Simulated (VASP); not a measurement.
OSZICAR of a VASP run on ZnS:

**OSZICAR**
```
       N       E                     dE             d eps       ncg     rms          rms(c)
DAV:   1     0.131606979389E+04    0.13161E+04   -0.68434E+04  1320   0.136E+03
DAV:   2     0.128830675205E+03   -0.11872E+04   -0.11366E+04  1432   0.344E+02
DAV:   3    -0.600635060682E+02   -0.18889E+03   -0.18715E+03  1480   0.144E+02
DAV:   4    -0.716492293886E+02   -0.11586E+02   -0.11524E+02  1480   0.334E+01
DAV:   5    -0.720291003042E+02   -0.37987E+00   -0.37929E+00  1600   0.571E+00    0.220E+01
DAV:   6    -0.671241809471E+02    0.49049E+01   -0.95345E+00  1920   0.452E+01    0.168E+01
DAV:   7    -0.677099440381E+02   -0.58576E+00   -0.17321E+01  1536   0.118E+01    0.583E+00
DAV:   8    -0.672918808708E+02    0.41806E+00   -0.18151E+00  1640   0.140E+01    0.208E+00
DAV:   9    -0.672732175303E+02    0.18663E-01   -0.46977E-01  1632   0.484E+00    0.852E-01
DAV:  10    -0.672755679203E+02   -0.23504E-02   -0.41885E-02  1560   0.224E+00    0.577E-01
DAV:  11    -0.672768108219E+02   -0.12429E-02   -0.74431E-03  1464   0.493E-01    0.450E-01
DAV:  12    -0.672781797332E+02   -0.13689E-02   -0.23407E-03  1592   0.895E-01    0.154E-01
DAV:  13    -0.672787409092E+02   -0.56118E-03   -0.10139E-03  1564   0.321E-01    0.691E-02
DAV:  14    -0.672788628752E+02   -0.12197E-03   -0.22971E-04  1556   0.147E-01    0.436E-02
DAV:  15    -0.672789908829E+02   -0.12801E-03   -0.52761E-05  1312   0.738E-02    0.246E-02
DAV:  16    -0.672791420052E+02   -0.15112E-03   -0.46710E-05  1216   0.431E-02    0.926E-03
DAV:  17    -0.672792127015E+02   -0.70696E-04   -0.27888E-05  1184   0.426E-02    0.103E-02
DAV:  18    -0.672792693604E+02   -0.56659E-04   -0.89588E-06   904   0.478E-02    0.568E-03
DAV:  19    -0.672792986141E+02   -0.29254E-04   -0.38395E-06   880   0.172E-02    0.233E-03
DAV:  20    -0.672793163913E+02   -0.17777E-04   -0.20974E-06   856   0.165E-02    0.204E-03
DAV:  21    -0.672793193683E+02   -0.29770E-05   -0.75923E-07   828   0.604E-03
   1 F= -.67279319E+02 E0= -.67279319E+02  d E =-.672793E+02
       N       E                     dE             d eps       ncg     rms          rms(c)
DAV:   1    -0.672795150027E+02   -0.19861E-03   -0.71830E-02  1320   0.815E-01    0.105E-01
DAV:   2    -0.672796563358E+02   -0.14133E-03   -0.15139E-03  1456   0.127E-01    0.346E-02
DAV:   3    -0.672796545359E+02    0.17999E-05   -0.41939E-05  1344   0.333E-02    0.255E-02
DAV:   4    -0.672796530415E+02    0.14944E-05   -0.76376E-06   840   0.416E-02
   2 F= -.67279653E+02 E0= -.67279653E+02  d E =-.333673E-03
```

Which electronic solver shows in the log?

It is blocked Davidson (ALGO = Normal, or the opening steps of other solvers). The INCAR had ALGO = Normal.

Can the final energy be trusted as converged?

Self-consistency was reached. It stopped with EDIFF = 1E-5, NELM = 100, NSW = 120 and EDIFFG = -0.03 after 2 ionic steps (PBE GGA, plane waves, VASP's PBE PAW potentials (set 64)).

The cell is a thin slab with vacuum, built from ZnS (wurtzite, the high-temperature form): (100) face.
